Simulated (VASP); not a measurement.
Computed with PBE GGA, VASP's PBE PAW potentials (set 64) (plane waves; VASP 6.6.1).

Input for VASP

File KPOINTS:
```
Automatic mesh
0
Gamma
4 4 1
0 0 0
```

INCAR:
```
SYMPREC  =  1E-4
LREAL  =  Auto
DIPOL  =  0.5 0.5 0.5
ISMEAR  =  1   # Methfessel-Paxton
IDIPOL  =  3
ENCUT  =  450   # plane-wave cut-off (eV)
NELMIN  =  4
EDIFF  =  1E-5   # SCF stop (eV)
LWAVE  =  T
ISIF  =  2
IBRION  =  2   # conjugate gradients
LMAXMIX  =  6   # l cut-off of mixed one-centre charges
EDIFFG  =  -0.03   # ionic stop
SYSTEM  =  Ta slab of TiN/Ta
LCHARG  =  F
SIGMA  =  0.1   # width (eV)
NELM  =  100   # most electronic steps
LASPH  =  T   # aspherical one-centre terms
NSW  =  70
ALGO  =  Normal
LDIPOL  =  T
PREC  =  Normal
GGA  =  PE   # PBE
```

POSCAR:
```
Ta slab of TiN/Ta
1.0
  6.7040290000   0.0000000000   0.0000000000
  0.0000000000   6.7040290000   0.0000000000
  0.0000000000   0.0000000000  21.6000000000
Ta
20
Cartesian
  1.6760072500   1.6760072500   7.4999952000
  0.0000000000   0.0000000000   9.1499976000
  1.6760072500   1.6760072500  10.8000000000
  0.0000000000   0.0000000000  12.4500024000
  1.6760072500   1.6760072500  14.1000048000
  1.6760072500   5.0280217500   7.4999952000
  0.0000000000   3.3520145000   9.1499976000
  1.6760072500   5.0280217500  10.8000000000
  0.0000000000   3.3520145000  12.4500024000
  1.6760072500   5.0280217500  14.1000048000
  5.0280217500   1.6760072500   7.4999952000
  3.3520145000   0.0000000000   9.1499976000
  5.0280217500   1.6760072500  10.8000000000
  3.3520145000   0.0000000000  12.4500024000
  5.0280217500   1.6760072500  14.1000048000
  5.0280217500   5.0280217500   7.4999952000
  3.3520145000   3.3520145000   9.1499976000
  5.0280217500   5.0280217500  10.8000000000
  3.3520145000   3.3520145000  12.4500024000
  5.0280217500   5.0280217500  14.1000048000
```

POTCAR, in this order: Ta (PBE.64 set). Program: vasp_std.

The resulting files:

OSZICAR:
```
...
DAV:   3    -0.222923852844E+03    0.49484E-01   -0.53341E+00  1115   0.414E+00    0.270E+00
DAV:   4    -0.222691377991E+03    0.23247E+00   -0.14350E+00  1099   0.253E+00    0.851E-01
DAV:   5    -0.222697074640E+03   -0.56966E-02   -0.11550E-01  1072   0.963E-01    0.530E-01
DAV:   6    -0.222696655097E+03    0.41954E-03   -0.14983E-02  1112   0.297E-01    0.221E-01
DAV:   7    -0.222696450565E+03    0.20453E-03   -0.75825E-03  1144   0.195E-01    0.130E-01
DAV:   8    -0.222696023597E+03    0.42697E-03   -0.23812E-03  1152   0.104E-01    0.313E-02
DAV:   9    -0.222696022976E+03    0.62035E-06   -0.31402E-04  1208   0.427E-02    0.185E-02
DAV:  10    -0.222696031678E+03   -0.87016E-05   -0.17285E-05   592   0.134E-02
   2 F= -.22269603E+03 E0= -.22269740E+03  d E =-.153990E+01
       N       E                     dE             d eps       ncg     rms          rms(c)
DAV:   1    -0.222931146163E+03   -0.23512E+00   -0.14241E+02   732   0.391E+01    0.434E+00
DAV:   2    -0.223017985085E+03   -0.86839E-01   -0.36821E+00  1104   0.491E+00    0.221E+00
DAV:   3    -0.223076365298E+03   -0.58380E-01   -0.26093E+00  1139   0.305E+00    0.207E+00
DAV:   4    -0.222925006475E+03    0.15136E+00   -0.10206E+00  1070   0.219E+00    0.747E-01
DAV:   5    -0.222930445169E+03   -0.54387E-02   -0.86613E-02  1064   0.853E-01    0.465E-01
DAV:   6    -0.222928781712E+03    0.16635E-02   -0.15397E-02  1136   0.304E-01    0.130E-01
DAV:   7    -0.222928439115E+03    0.34260E-03   -0.18122E-03  1072   0.112E-01    0.555E-02
DAV:   8    -0.222928427677E+03    0.11438E-04   -0.39320E-04  1208   0.507E-02    0.520E-02
DAV:   9    -0.222928399924E+03    0.27753E-04   -0.17215E-04  1088   0.275E-02    0.203E-02
DAV:  10    -0.222928448005E+03   -0.48081E-04   -0.40305E-05   760   0.159E-02    0.103E-02
DAV:  11    -0.222928475513E+03   -0.27508E-04   -0.35122E-05   672   0.131E-02    0.535E-03
DAV:  12    -0.222928531954E+03   -0.56441E-04   -0.18267E-05   600   0.102E-02    0.393E-03
DAV:  13    -0.222928583366E+03   -0.51412E-04   -0.82118E-06   568   0.819E-03    0.231E-03
DAV:  14    -0.222928620189E+03   -0.36823E-04   -0.51070E-06   552   0.570E-03    0.239E-03
DAV:  15    -0.222928650913E+03   -0.30723E-04   -0.25691E-06   552   0.440E-03    0.155E-03
DAV:  16    -0.222928655983E+03   -0.50702E-05   -0.78508E-07   504   0.226E-03
   3 F= -.22292866E+03 E0= -.22292384E+03  d E =-.177253E+01
       N       E                     dE             d eps       ncg     rms          rms(c)
DAV:   1    -0.223025091602E+03   -0.96441E-01   -0.18431E+01   732   0.141E+01    0.142E+00
DAV:   2    -0.223040053696E+03   -0.14962E-01   -0.63175E-01  1120   0.187E+00    0.999E-01
DAV:   3    -0.223026508452E+03    0.13545E-01   -0.32707E-01  1120   0.115E+00    0.775E-01
DAV:   4    -0.223015509003E+03    0.10999E-01   -0.71318E-02  1099   0.633E-01    0.247E-01
DAV:   5    -0.223015888328E+03   -0.37933E-03   -0.68173E-03  1040   0.238E-01    0.125E-01
DAV:   6    -0.223015841159E+03    0.47169E-04   -0.61469E-04  1200   0.657E-02    0.505E-02
DAV:   7    -0.223015920394E+03   -0.79235E-04   -0.31407E-04  1099   0.451E-02    0.167E-02
DAV:   8    -0.223015957278E+03   -0.36884E-04   -0.53020E-05   816   0.163E-02    0.900E-03
DAV:   9    -0.223016007016E+03   -0.49738E-04   -0.15497E-05   574   0.101E-02    0.477E-03
DAV:  10    -0.223016061749E+03   -0.54733E-04   -0.13423E-05   571   0.763E-03    0.287E-03
DAV:  11    -0.223016114518E+03   -0.52769E-04   -0.16837E-05   603   0.637E-03    0.241E-03
DAV:  12    -0.223016130508E+03   -0.15989E-04   -0.39396E-06   529   0.405E-03    0.101E-03
DAV:  13    -0.223016144818E+03   -0.14310E-04   -0.47101E-06   526   0.322E-03    0.705E-04
DAV:  14    -0.223016150036E+03   -0.52179E-05   -0.12312E-06   465   0.227E-03
   4 F= -.22301615E+03 E0= -.22301239E+03  d E =-.186002E+01
       N       E                     dE             d eps       ncg     rms          rms(c)
DAV:   1    -0.223016619102E+03   -0.47428E-03   -0.17733E-01   742   0.138E+00    0.143E-01
DAV:   2    -0.223016761193E+03   -0.14209E-03   -0.57290E-03  1096   0.180E-01    0.950E-02
DAV:   3    -0.223016661804E+03    0.99389E-04   -0.33682E-03  1136   0.117E-01    0.766E-02
DAV:   4    -0.223016538029E+03    0.12377E-03   -0.81933E-04  1096   0.663E-02    0.234E-02
DAV:   5    -0.223016546394E+03   -0.83649E-05   -0.71217E-05   936   0.248E-02
   5 F= -.22301655E+03 E0= -.22301271E+03  d E =-.186042E+01
       N       E                     dE             d eps       ncg     rms          rms(c)
DAV:   1    -0.223192293979E+03   -0.17576E+00   -0.20613E+01   732   0.146E+01    0.125E+00
DAV:   2    -0.223200003312E+03   -0.77093E-02   -0.39565E-01  1120   0.169E+00    0.694E-01
DAV:   3    -0.223185148851E+03    0.14854E-01   -0.27637E-01  1115   0.109E+00    0.603E-01
DAV:   4    -0.223176580305E+03    0.85685E-02   -0.79083E-02  1075   0.636E-01    0.201E-01
DAV:   5    -0.223176104290E+03    0.47601E-03   -0.74315E-03   953   0.253E-01    0.129E-01
DAV:   6    -0.223175975885E+03    0.12841E-03   -0.86155E-04  1187   0.720E-02    0.787E-02
DAV:   7    -0.223175846231E+03    0.12965E-03   -0.10375E-03  1168   0.665E-02    0.210E-02
DAV:   8    -0.223175847983E+03   -0.17515E-05   -0.14650E-04  1104   0.276E-02    0.131E-02
DAV:   9    -0.223175848976E+03   -0.99367E-06   -0.11029E-05   465   0.103E-02
   6 F= -.22317585E+03 E0= -.22317145E+03  d E =-.159303E+00
       N       E                     dE             d eps       ncg     rms          rms(c)
DAV:   1    -0.223570589191E+03   -0.39474E+00   -0.18635E+02   732   0.440E+01    0.437E+00
DAV:   2    -0.223764632232E+03   -0.19404E+00   -0.61931E+00  1166   0.610E+00    0.269E+00
DAV:   3    -0.223514892412E+03    0.24974E+00   -0.49193E+00  1081   0.430E+00    0.206E+00
DAV:   4    -0.223386848347E+03    0.12804E+00   -0.73595E-01  1065   0.201E+00    0.641E-01
DAV:   5    -0.223390995562E+03   -0.41472E-02   -0.84427E-02  1118   0.766E-01    0.424E-01
DAV:   6    -0.223388857493E+03    0.21381E-02   -0.62838E-03  1142   0.215E-01    0.272E-01
DAV:   7    -0.223387986491E+03    0.87100E-03   -0.17441E-02  1099   0.268E-01    0.120E-01
DAV:   8    -0.223387785257E+03    0.20123E-03   -0.13456E-03  1051   0.936E-02    0.834E-02
DAV:   9    -0.223387705511E+03    0.79746E-04   -0.53727E-04  1128   0.506E-02    0.344E-02
DAV:  10    -0.223387696021E+03    0.94895E-05   -0.48751E-05   784   0.178E-02
   7 F= -.22338770E+03 E0= -.22338209E+03  d E =-.371150E+00
       N       E                     dE             d eps       ncg     rms          rms(c)
DAV:   1    -0.223399102626E+03   -0.11397E-01   -0.49400E+00   732   0.730E+00    0.842E-01
DAV:   2    -0.223415552894E+03   -0.16450E-01   -0.33375E-01  1104   0.135E+00    0.763E-01
DAV:   3    -0.223392790340E+03    0.22763E-01   -0.18769E-01  1128   0.899E-01    0.414E-01
DAV:   4    -0.223391070716E+03    0.17196E-02   -0.11866E-02  1075   0.299E-01    0.125E-01
DAV:   5    -0.223391053646E+03    0.17071E-04   -0.20235E-03  1200   0.110E-01    0.536E-02
DAV:   6    -0.223391034181E+03    0.19465E-04   -0.21450E-04  1075   0.333E-02    0.214E-02
DAV:   7    -0.223391038728E+03   -0.45473E-05   -0.68555E-05   878   0.212E-02
   8 F= -.22339104E+03 E0= -.22338551E+03  d E =-.334271E-02
       N       E                     dE             d eps       ncg     rms          rms(c)
DAV:   1    -0.223397139890E+03   -0.61057E-02   -0.96762E-01   732   0.323E+00    0.370E-01
DAV:   2    -0.223399303130E+03   -0.21632E-02   -0.56257E-02  1051   0.563E-01    0.297E-01
DAV:   3    -0.223396194095E+03    0.31090E-02   -0.32088E-02  1102   0.371E-01    0.185E-01
DAV:   4    -0.223395756337E+03    0.43776E-03   -0.27910E-03  1046   0.141E-01    0.484E-02
DAV:   5    -0.223395793844E+03   -0.37506E-04   -0.39293E-04  1208   0.494E-02    0.254E-02
DAV:   6    -0.223395790692E+03    0.31518E-05   -0.18858E-05   579   0.125E-02
   9 F= -.22339579E+03 E0= -.22339028E+03  d E =-.809467E-02
```

**OUTCAR**
```
------------------------ aborting loop because EDIFF is reached ----------------------------------------
  FORCE on cell =-STRESS in cart. coord.  units (eV):
  Direction    XX          YY          ZZ          XY          YZ          ZX
  --------------------------------------------------------------------------------------
  Total      -13.4131968    -13.4131968      0.1252632      0.0000000     -0.0000000      0.0000000
  in kB      -22.1369283    -22.1369283      0.2067323      0.0000000     -0.0000000      0.0000000
  external PRESSURE =     -14.6890414 kB  Pullay stress =       0.0000000 kB
  volume of cell :      970.79
      direct lattice vectors                 reciprocal lattice vectors
     6.704029000  0.000000000  0.000000000     0.149164033  0.000000000  0.000000000
     0.000000000  6.704029000  0.000000000     0.000000000  0.149164033  0.000000000
     0.000000000  0.000000000 21.600000000     0.000000000  0.000000000  0.046296296
 POSITION                                       TOTAL-FORCE (eV/Angst)
 -----------------------------------------------------------------------------------
      1.67601      1.67601      7.74973         0.000000      0.000000     -0.009868
      0.00000      0.00000      9.13070         0.000000     -0.000000     -0.000939
      1.67601      1.67601     10.80000        -0.000000      0.000000      0.000000
      0.00000      0.00000     12.46930         0.000000     -0.000000      0.000939
      1.67601      1.67601     13.85027        -0.000000     -0.000000      0.009868
      1.67601      5.02802      7.74973         0.000000     -0.000000     -0.009868
      0.00000      3.35201      9.13070        -0.000000      0.000000     -0.000939
      1.67601      5.02802     10.80000        -0.000000      0.000000     -0.000000
      0.00000      3.35201     12.46930         0.000000     -0.000000      0.000939
      1.67601      5.02802     13.85027        -0.000000     -0.000000      0.009868
      5.02802      1.67601      7.74973         0.000000     -0.000000     -0.009868
      3.35201      0.00000      9.13070         0.000000      0.000000     -0.000939
      5.02802      1.67601     10.80000         0.000000      0.000000      0.000000
      3.35201      0.00000     12.46930         0.000000      0.000000      0.000939
      5.02802      1.67601     13.85027        -0.000000      0.000000      0.009868
      5.02802      5.02802      7.74973        -0.000000     -0.000000     -0.009868
      3.35201      3.35201      9.13070        -0.000000      0.000000     -0.000939
      5.02802      5.02802     10.80000        -0.000000      0.000000      0.000000
      3.35201      3.35201     12.46930        -0.000000     -0.000000      0.000939
      5.02802      5.02802     13.85027         0.000000     -0.000000      0.009868
 -----------------------------------------------------------------------------------
    total drift:                                0.000000      0.000000     -0.000000
  FREE ENERGIE OF THE ION-ELECTRON SYSTEM (eV)
  ---------------------------------------------------
  free  energy   TOTEN  =      -223.3957906921 eV

  energy  without entropy=     -223.3792675864  energy(sigma->0) =     -223.39028299

 reached required accuracy - stopping structural energy minimisation
```
(Selected blocks of OUTCAR.)

CONTCAR:
```
Ta slab of TiN/Ta
   1.00000000000000
     6.7040290000000002    0.0000000000000000    0.0000000000000000
     0.0000000000000000    6.7040290000000002    0.0000000000000000
     0.0000000000000000    0.0000000000000000   21.6000000000000014
  Ta
    20
Direct
     0.2500000000000000    0.2500000000000000    0.3587835876511873
     0.0000000000000000    0.0000000000000000    0.4227177717337109
     0.2500000000000000    0.2500000000000000    0.5000000000000000
     0.0000000000000000    0.0000000000000000    0.5772822282662891
     0.2500000000000000    0.2500000000000000    0.6412164123488127
     0.2500000000000000    0.7500000000000000    0.3587835876511873
     0.0000000000000000    0.5000000000000000    0.4227177717337109
     0.2500000000000000    0.7500000000000000    0.5000000000000000
     0.0000000000000000    0.5000000000000000    0.5772822282662891
     0.2500000000000000    0.7500000000000000    0.6412164123488127
     0.7500000000000000    0.2500000000000000    0.3587835876511873
     0.5000000000000000    0.0000000000000000    0.4227177717337109
     0.7500000000000000    0.2500000000000000    0.5000000000000000
     0.5000000000000000    0.0000000000000000    0.5772822282662891
     0.7500000000000000    0.2500000000000000    0.6412164123488127
     0.7500000000000000    0.7500000000000000    0.3587835876511873
     0.5000000000000000    0.5000000000000000    0.4227177717337109
     0.7500000000000000    0.7500000000000000    0.5000000000000000
     0.5000000000000000    0.5000000000000000    0.5772822282662891
     0.7500000000000000    0.7500000000000000    0.6412164123488127
```

The cell is a thin slab with vacuum, built from Ta (bcc) stretched in the plane to fit the TiN/Ta contact: at the start, like atoms are 3.35 Å apart in the plane and 3.30 Å along the normal. The cell was held fixed while the atoms relaxed, so the energy and the in-plane stress are those of a strained slab.
